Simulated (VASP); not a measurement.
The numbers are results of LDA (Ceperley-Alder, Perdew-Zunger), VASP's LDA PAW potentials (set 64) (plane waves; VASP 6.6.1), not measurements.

Input for VASP

KPOINTS:
```
Automatic mesh
0
Gamma
8 8 8
0 0 0
```

### INCAR
```
LMAXMIX = 6   # l cut-off of mixed one-centre charges
EDIFF = 1E-6
PREC = Accurate
ALGO = Normal   # blocked Davidson
LWAVE = .FALSE.
SYSTEM = Ni(BW)2
LASPH = .TRUE.
SIGMA = 0.1
LCHARG = .FALSE.
ISIF = 2
LREAL = .FALSE.
ISMEAR = -1
ENCUT = 400   # plane-wave cut-off (eV)
NELM = 100
```

File POSCAR:
```
Ni(BW)2
1
   -1.5713460000     2.2384430000     3.4783760000
    1.5713460000    -2.2384430000     3.4783760000
    1.5713460000     2.2384430000    -3.4783760000
Ni B W
1 2 2
Direct
  0.0000000000   0.0000000000   0.0000000000
  0.7038100000   0.5000000000   0.2038100000
  0.2961900000   0.5000000000   0.7961900000
  0.7005900000   0.2005900000   0.5000000000
  0.2994100000   0.7994100000   0.5000000000
```

POTCAR, in this order: Ni B W_sv (LDA.64 set). Program: vasp_std.

What VASP printed:

### OSZICAR
```
       N       E                     dE             d eps       ncg     rms          rms(c)
DAV:   1     0.392929590344E+03    0.39293E+03   -0.21052E+04  5108   0.170E+03
DAV:   2    -0.315771766134E+02   -0.42451E+03   -0.41761E+03  5034   0.499E+02
DAV:   3    -0.579737911582E+02   -0.26397E+02   -0.25617E+02  6172   0.122E+02
DAV:   4    -0.588385449073E+02   -0.86475E+00   -0.84552E+00  6594   0.203E+01
DAV:   5    -0.588559259383E+02   -0.17381E-01   -0.17322E-01  6586   0.276E+00    0.462E+01
DAV:   6    -0.599001157108E+02   -0.10442E+01   -0.13826E+02  6398   0.146E+02    0.318E+01
DAV:   7    -0.526922863224E+02    0.72078E+01   -0.47296E+01  6594   0.125E+02    0.128E+01
DAV:   8    -0.523040625398E+02    0.38822E+00   -0.87474E+00  6704   0.323E+01    0.379E+00
DAV:   9    -0.522703013275E+02    0.33761E-01   -0.11431E+00  6930   0.153E+01    0.290E+00
DAV:  10    -0.522436379371E+02    0.26663E-01   -0.42715E-01  6710   0.938E+00    0.117E+00
DAV:  11    -0.522356875062E+02    0.79504E-02   -0.30761E-02  6814   0.269E+00    0.507E-01
DAV:  12    -0.522348935069E+02    0.79400E-03   -0.73428E-03  6852   0.119E+00    0.426E-02
DAV:  13    -0.522349022658E+02   -0.87589E-05   -0.41054E-04  7198   0.214E-01    0.207E-02
DAV:  14    -0.522349011631E+02    0.11027E-05   -0.11375E-05  5904   0.374E-02    0.111E-02
DAV:  15    -0.522349006758E+02    0.48734E-06   -0.10253E-06  3058   0.940E-03
   1 F= -.52234901E+02 E0= -.52210892E+02  d E =-.480165E-01
```

### OUTCAR
```
------------------------ aborting loop because EDIFF is reached ----------------------------------------
  FORCE on cell =-STRESS in cart. coord.  units (eV):
  Direction    XX          YY          ZZ          XY          YZ          ZX
  --------------------------------------------------------------------------------------
  Total        2.5127270      2.5288009      2.7177786      0.0000000      0.0000000      0.0000000
  in kB       82.2624261     82.7886566     88.9754663      0.0000000      0.0000000      0.0000000
  external PRESSURE =      84.6755163 kB  Pullay stress =       0.0000000 kB
  volume of cell :       48.94
      direct lattice vectors                 reciprocal lattice vectors
    -1.571346000  2.238443000  3.478376000     0.000000000  0.223369547  0.143745242
     1.571346000 -2.238443000  3.478376000     0.318198538  0.000000000  0.143745242
     1.571346000  2.238443000 -3.478376000     0.318198538  0.223369547  0.000000000
 POSITION                                       TOTAL-FORCE (eV/Angst)
 -----------------------------------------------------------------------------------
      0.00000      0.00000      0.00000         0.000000      0.000000      0.000000
      0.00000      0.91243      3.47838         0.000000      0.061226      0.000000
      1.57135      1.32601      0.00000         0.000000     -0.061226      0.000000
      0.00000      2.23844      1.39545        -0.000000     -0.000000      0.151192
      1.57135      0.00000      2.08292         0.000000      0.000000     -0.151192
 -----------------------------------------------------------------------------------
    total drift:                               -0.000000     -0.000000      0.000000
  FREE ENERGIE OF THE ION-ELECTRON SYSTEM (eV)
  ---------------------------------------------------
  free  energy   TOTEN  =       -52.2349006758 eV

  energy  without entropy=      -52.1868842155  energy(sigma->0) =      -52.21089245
```
(Selected blocks of OUTCAR.)

At this cut-off the stress carries a Pulay error, which pulls relaxed volumes low.

The structure comes from a computed database's NiW2B2 entry, but its cell was rescaled: it is compressed, hence the large positive pressure. How it stands against other phases isn't given here. The cell was not relaxed at this level. The k-mesh is coarse (spacing up to 0.31 per Å, 2π included), so the numbers may not be converged in it. The run is not spin-polarised, so no magnetic state was tried.
